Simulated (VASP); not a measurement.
# Na3TiF8 (I4/mmm) in VASP: single point with PBEsol+U

Aim: the single point of Na3TiF8 with PBEsol+U.

All numbers are computed with VASP 6.6.1; they aren't measurements. Logs are shortened: lines on timing, memory, paths and dates and some standing lists are left out, and cuts for length are marked.

### Step 1. Starting point

Symmetry: I4/mmm, No. 139, tetragonal system. The conventional cell has a = 5.356 Å, b = 5.356 Å, c = 10.678 Å, α = 90.00°, β = 90.00°, γ = 90.00°. Around Ti (site symmetry 4/mmm) lie 8 F at 2.16 Å. Na (site symmetry -4m2) is surrounded by 8 F at 2.37 Å. Na (site symmetry 4/mmm) is surrounded by 8 F at 2.37 Å. Around F (site symmetry m) lie 1 Ti at 2.16 Å and 3 Na at 2.37 Å.

The cell was built by a generator and needn't be a form met in nature.

### Step 2. Single point, PBEsol+U

Contents of INCAR:

```
  ALGO = Normal
  EDIFF = 1E-6
  ENCUT = 520
  GGA = PS
  ISIF = 2
  ISMEAR = -1
  LASPH = T
  LCHARG = F
  LDAU = T
  LDAUJ = 0 0 0
  LDAUL = 2 -1 -1
  LDAUPRINT = 1
  LDAUTYPE = 2
  LDAUU = 1.96 0 0
  LMAXMIX = 4
  LREAL = F
  LWAVE = F
  NBANDS = 56
  NELM = 150
  PREC = Accurate
  SIGMA = 0.1
```

Contents of KPOINTS:

```
k-points
0
Gamma
  7 7 7
```

Contents of POSCAR:

```
Na3TiF8
1.0
    0.0000000000      5.3562960000      0.0000000000
    5.3562960000      0.0000000000      0.0000000000
    2.6781480000      2.6781480000     -5.3391690000
Ti Na F
1 3 8
Direct
    0.0000000000      0.0000000000      0.0000000000
    0.2500000000      0.7500000000      0.5000000000
    0.7500000000      0.2500000000      0.5000000000
    0.5000000000      0.5000000000      0.0000000000
    0.3502100000      0.3502100000      0.7661800000
    0.3502100000      0.8836100000      0.7661800000
    0.8836100000      0.8836100000      0.7661800000
    0.8836100000      0.3502100000      0.7661800000
    0.6497900000      0.1163900000      0.2338200000
    0.6497900000      0.6497900000      0.2338200000
    0.1163900000      0.6497900000      0.2338200000
    0.1163900000      0.1163900000      0.2338200000
```

Potentials or basis: VASP PAW PBE potentials, release 64 (Ti_sv, Na_pv, F).

Started as:

```bash
cat potpaw_PBE.64/Ti_sv/POTCAR potpaw_PBE.64/Na_pv/POTCAR potpaw_PBE.64/F/POTCAR > POTCAR
mpirun -np 1 vasp_std > vasp.out
```

OUTCAR:

```text
EDIFF = 1E-6
   ENCUT = 520
   GGA = PS
   ISIF = 2
   ISMEAR = -1
   LASPH = T
   LREAL = F
   NELM = 150
   PREC = Accurate

 ion  position               nearest neighbor table
   1  0.000  0.000  0.000-   5 2.16  10 2.16   8 2.16   9 2.16   6 2.16  11 2.16   7 2.16  12 2.16

   2  0.250  0.750  0.500-
   3  0.750  0.250  0.500-
   4  0.500  0.500  0.000-
   5  0.350  0.350  0.766-   1 2.16
   6  0.350  0.884  0.766-   1 2.16
   7  0.884  0.884  0.766-   1 2.16
   8  0.884  0.350  0.766-   1 2.16
   9  0.650  0.116  0.234-   1 2.16
  10  0.650  0.650  0.234-   1 2.16
  11  0.116  0.650  0.234-   1 2.16
  12  0.116  0.116  0.234-   1 2.16

  LATTYP: Found a body centered tetragonal cell.
 ALAT       =     5.3562960000
 C/A-ratio  =     1.9936049091

  Lattice vectors:

 A1 = (  -2.6781480000,   2.6781480000,   5.3391690000)
 A2 = (   2.6781480000,  -2.6781480000,   5.3391690000)
 A3 = (   2.6781480000,   2.6781480000,  -5.3391690000)

Analysis of symmetry for initial positions (statically):
=====================================================================
 Subroutine PRICEL returns:
 Original cell was already a primitive cell.

 Routine SETGRP: Setting up the symmetry group for a
 body centered tetragonal supercell.

 Subroutine GETGRP returns: Found 16 space group operations
 (whereof 16 operations were pure point group operations)
 out of a pool of 16 trial point group operations.

The static configuration has the point symmetry D_4h.

Analysis of symmetry for dynamics (positions and initial velocities):
=====================================================================
 Subroutine PRICEL returns:
 Original cell was already a primitive cell.

 Routine SETGRP: Setting up the symmetry group for a
 body centered tetragonal supercell.

 Subroutine GETGRP returns: Found 16 space group operations
 (whereof 16 operations were pure point group operations)
 out of a pool of 16 trial point group operations.

The dynamic configuration has the point symmetry D_4h.

 Subroutine INISYM returns: Found 16 space group operations
 (whereof 16 operations are pure point group operations),
 and found     1 'primitive' translations

----------------------------------------------------------------------------------------

                                     Primitive cell

  volume of cell :     153.1803

  direct lattice vectors                    reciprocal lattice vectors
     0.000000000  5.356296000  0.000000000     0.000000000  0.186696180  0.093647532
     5.356296000  0.000000000  0.000000000     0.186696180  0.000000000  0.093647532
     2.678148000  2.678148000 -5.339169000     0.000000000  0.000000000 -0.187295064

  length of vectors
     5.356296000  5.356296000  6.546119387     0.208866761  0.208866761  0.187295064

  position of ions in fractional coordinates (direct lattice)
     0.000000000  0.000000000  0.000000000
     0.250000000  0.750000000  0.500000000
     0.750000000  0.250000000  0.500000000
     0.500000000  0.500000000  0.000000000
     0.350210000  0.350210000  0.766180000
     0.350210000  0.883610000  0.766180000
     0.883610000  0.883610000  0.766180000
     0.883610000  0.350210000  0.766180000
     0.649790000  0.116390000  0.233820000
     0.649790000  0.649790000  0.233820000
     0.116390000  0.649790000  0.233820000
     0.116390000  0.116390000  0.233820000

  ion indices of the primitive-cell ions
   primitive index   ion index
                 1           1
[... 74 lines left out ...]
   PREC   = accura    normal or accurate (medium, high low for compatibility)
   ISTART =      0    job   : 0-new  1-cont  2-samecut
   ICHARG =      2    charge: 1-file 2-atom 10-const
   ISPIN  =      1    spin polarized calculation?
   LNONCOLLINEAR =      F non collinear calculations
   LSORBIT =      F    spin-orbit coupling
   LASPH  =      T    aspherical Exc in radial PAW
   ENCUT  =  520.0 eV  38.22 Ry    6.18 a.u.   9.96  9.96 12.17*2*pi/ulx,y,z
   NELM   =    150;   NELMIN=  2; NELMDL= -5     # of ELM steps
   EDIFF  = 0.1E-05   stopping-criterion for ELM
   LREAL  =      F    real-space projection
   EDIFFG = 0.1E-04   stopping-criterion for IOM
   NSW    =      0    number of steps for IOM
   IBRION =     -1    ionic relax: 0-MD 1-quasi-New 2-CG
   NFREE  =      0    steps in history (QN), initial steepest desc. (CG)
   ISIF   =      2    stress and relaxation
   ISYM   =      2    0-nonsym 1-usesym 2-fastsym
   POTIM  = 0.5000    time-step for ionic-motion
   TEBEG  =    0.0;   TEEND  =   0.0 temperature during run
   PSTRESS=    0.0 pullay stress
   NELECT =      89.0000    total number of electrons
   NUPDOWN=      -1.0000    fix difference up-down
   EMIN   =  10.00;   EMAX   =-10.00  energy-range for DOS
   EFERMI =   0.00;   METHOD = LEGACY
   ISMEAR =    -1;   SIGMA  =   0.10  broadening in eV -4-tet -1-fermi 0-gaus
   EFERMI_NEDOS =   21; number of points for ismear=-14 and -15
   IALGO  =     38    algorithm
   IMIX   =      4    mixing-type and parameters
     AMIX     =   0.40;   BMIX     =  1.00
     AMIX_MAG =   1.60;   BMIX_MAG =  1.00
  volume/ion in A,a.u.               =      12.77        86.14
  Fermi-wavevector in a.u.,A,eV,Ry     =   1.366062  2.581484 25.390195  1.866127
  Thomas-Fermi vector in A             =   2.492236
   LORBIT       =      0    0 simple, 1 ext, 2 COOP (PROOUT), +10 PAW based schemes
 LDA+U is selected, type is set to LDAUTYPE =  2
   angular momentum for each species LDAUL =     2   -1   -1
   U (eV)           for each species LDAUU =   2.0  0.0  0.0
   J (eV)           for each species LDAUJ =   0.0  0.0  0.0
   GGA     = PS    functional components
   LHFCALC =     F    Hartree Fock is set to
   AEXX    =    0.0000 exact exchange contribution
   IVDW    =     0    specifies the selected vdW correction
   LEPSILON=     F    determine dielectric tensor
   LRPA    =     F    only Hartree local field effects (RPA)
 non-spin polarized calculation
  energy-cutoff  :      520.00
  volume of cell :      153.18
 maximum number of plane-waves:      4144
   NGX = 19   NGY = 19   NGZ = 25

atom =   1  type =  1  l = 2

 onsite density matrix

spin component  1

  0.1789  0.0000  0.0000  0.0000 -0.0000
  0.0000  0.1789  0.0000  0.0000 -0.0000
  0.0000  0.0000  0.0624 -0.0000 -0.0000
  0.0000  0.0000 -0.0000  0.1789 -0.0000
 -0.0000 -0.0000 -0.0000 -0.0000  0.0625

spin component  2

  0.1789  0.0000  0.0000  0.0000 -0.0000
  0.0000  0.1789  0.0000  0.0000 -0.0000
  0.0000  0.0000  0.0624 -0.0000 -0.0000
  0.0000  0.0000 -0.0000  0.1789 -0.0000
 -0.0000 -0.0000 -0.0000 -0.0000  0.0625

 occupancies and eigenvectors

  o =  0.0624  v =  0.0000  0.0000 -1.0000 -0.0000 -0.0000  0.0000  0.0000  0.0000  0.0000  0.0000      0.0000  0.0000  0.0000  0.0000  0.0000  0.0000  0.0000  0.0000  0.0000  0.0000
  o =  0.0624  v =  0.0000  0.0000  0.0000  0.0000  0.0000  0.0000  0.0000 -1.0000 -0.0000 -0.0000      0.0000  0.0000  0.0000  0.0000  0.0000  0.0000  0.0000  0.0000  0.0000  0.0000
  o =  0.0625  v =  0.0000  0.0000 -0.0000 -0.0000  1.0000  0.0000  0.0000  0.0000  0.0000  0.0000      0.0000  0.0000  0.0000  0.0000  0.0000  0.0000  0.0000  0.0000  0.0000  0.0000
  o =  0.0625  v =  0.0000  0.0000  0.0000  0.0000  0.0000  0.0000  0.0000 -0.0000 -0.0000  1.0000      0.0000  0.0000  0.0000  0.0000  0.0000  0.0000  0.0000  0.0000  0.0000  0.0000
  o =  0.1789  v =  1.0000  0.0000  0.0000  0.0000  0.0000  0.0000  0.0000  0.0000  0.0000  0.0000      0.0000  0.0000  0.0000  0.0000  0.0000  0.0000  0.0000  0.0000  0.0000  0.0000
  o =  0.1789  v =  0.0000  0.0000  0.0000  0.0000  0.0000  1.0000  0.0000  0.0000  0.0000  0.0000      0.0000  0.0000  0.0000  0.0000  0.0000  0.0000  0.0000  0.0000  0.0000  0.0000
  o =  0.1789  v =  0.0000  0.0000  0.0000  0.0000  0.0000  0.0000  0.5182  0.0000  0.8552  0.0000      0.0000  0.0000  0.0000  0.0000  0.0000  0.0000  0.0000  0.0000  0.0000  0.0000
  o =  0.1789  v =  0.0000  0.5182  0.0000  0.8552  0.0000  0.0000  0.0000  0.0000  0.0000  0.0000      0.0000  0.0000  0.0000  0.0000  0.0000  0.0000  0.0000  0.0000  0.0000  0.0000
  o =  0.1789  v =  0.0000  0.0000  0.0000  0.0000  0.0000  0.0000  0.8552  0.0000 -0.5182 -0.0000      0.0000  0.0000  0.0000  0.0000  0.0000  0.0000  0.0000  0.0000  0.0000  0.0000
  o =  0.1789  v =  0.0000  0.8552  0.0000 -0.5182 -0.0000  0.0000  0.0000  0.0000  0.0000  0.0000      0.0000  0.0000  0.0000  0.0000  0.0000  0.0000  0.0000  0.0000  0.0000  0.0000

 number of electron      89.0000003 magnetization

 Free energy of the ion-electron system (eV)
  ---------------------------------------------------
  ext. energy  EPLUGINS =         0.00000000
  ---------------------------------------------------
  free energy    TOTEN  =       -58.66668401 eV

  energy without entropy =      -58.41585466  energy(sigma->0) =      -58.54126933

 E-fermi :  -1.8767     XC(G=0):  -9.3698

 val. band max:       -1.8941695404   @ k =  -0.1429  -0.1429   0.2857
 cond. band min:      -1.8764812171   @ k =   0.0000   0.0000   0.1429
 fundamental gap:      0.0176883233
 Fermi energy:        -1.8766964616

 k-point     1 :       0.0000    0.0000    0.0000
  band No.  band energies     occupation
      1     -59.6885      2.00000
      2     -35.8486      2.00000
      3     -35.8461      2.00000
      4     -35.8461      2.00000
      5     -22.3100      2.00000
      6     -21.9904      2.00000
[... 1405 lines left out ...]
     55      10.8176      0.00000
     56      11.0282      0.00000

 [... further k-points ...]
[... 5 lines left out ...]
  --------------------------------------------------------------------------------------
  -------------------------------------------------------------------------------------
  Total       -8.7906389     -8.7906389     -8.4695997      0.0000000      0.0000000      0.0000000
  in kB      -91.9450209    -91.9450209    -88.5871362      0.0000000      0.0000000      0.0000000
  external PRESSURE =     -90.8257260 kB  Pullay stress =       0.0000000 kB

 VOLUME and BASIS-vectors are now :
 -----------------------------------------------------------------------------
  energy-cutoff  :      520.00
  volume of cell :      153.18
      direct lattice vectors                 reciprocal lattice vectors
     0.000000000  5.356296000  0.000000000     0.000000000  0.186696180  0.093647532
     5.356296000  0.000000000  0.000000000     0.186696180  0.000000000  0.093647532
     2.678148000  2.678148000 -5.339169000     0.000000000  0.000000000 -0.187295064

 POSITION                                       TOTAL-FORCE (eV/Angst)
 -----------------------------------------------------------------------------------
      0.00000      0.00000      0.00000         0.000000      0.000000      0.000000
      5.35630      2.67815     -2.66958         0.000000      0.000000      0.000000
      2.67815      5.35630     -2.66958         0.000000      0.000000      0.000000
      2.67815      2.67815      0.00000         0.000000      0.000000      0.000000
      3.92777      3.92777     -4.09076        -0.915206     -0.915206     -0.892690
      6.78482      3.92777     -4.09076         0.915206     -0.915206     -0.892690
      6.78482      6.78482     -4.09076         0.915206      0.915206     -0.892690
      3.92777      6.78482     -4.09076        -0.915206      0.915206     -0.892690
      1.24962      4.10667     -1.24840        -0.915206      0.915206      0.892690
      4.10667      4.10667     -1.24840         0.915206      0.915206      0.892690
      4.10667      1.24962     -1.24840         0.915206     -0.915206      0.892690
      1.24962      1.24962     -1.24840        -0.915206     -0.915206      0.892690
 -----------------------------------------------------------------------------------
    total drift:                                0.000000      0.000000     -0.000000

  FREE ENERGIE OF THE ION-ELECTRON SYSTEM (eV)
  ---------------------------------------------------
  free  energy   TOTEN  =       -58.6666840127 eV

  energy  without entropy=      -58.4158546551  energy(sigma->0) =      -58.54126933
```

Wall time 3.2 min (1 thread of Intel Xeon 6975P-C (Granite Rapids), shared host); peak memory 0.42 GiB.

What came out:

* Free energy: -58.6667 eV
* Pressure: -9.1 GPa
* Largest force: 1.572 eV/Å
* Band gap on the k mesh: none (metal or under the smearing width)

Forces on the atoms (eV/Å):
```
Ti   0.000  0.000  0.000
Na   0.000  0.000  0.000
Na   0.000  0.000  0.000
Na   0.000  0.000  0.000
F   -0.915 -0.915 -0.893
F    0.915 -0.915 -0.893
F    0.915  0.915 -0.893
F   -0.915  0.915 -0.893
F   -0.915  0.915  0.893
F    0.915  0.915  0.893
F    0.915 -0.915  0.893
F   -0.915 -0.915  0.893
```

Levels at points of the mesh, in eV from the Fermi level:
```tsv
k point	band 43	band 44	band 45	band 46	band 47	band 48
(0.00, 0.00, 0.00)	-0.08	0.01	0.05	2.68	2.73	3.76
```

Eigenvalues of the final occupation matrices:
```tsv
site	spin	trace	eigenvalues
site 1 d	1	0.66	0.06 0.06 0.18 0.18 0.18
site 1 d	2	0.66	0.06 0.06 0.18 0.18 0.18
```

Caveat: the PAW data sets were made with another functional, which shifts forces and pressure a little; an odd number of electrons without spin polarisation forces a metal; a magnetic or distorted state may lie lower; U without spin polarisation on a metal has little footing.
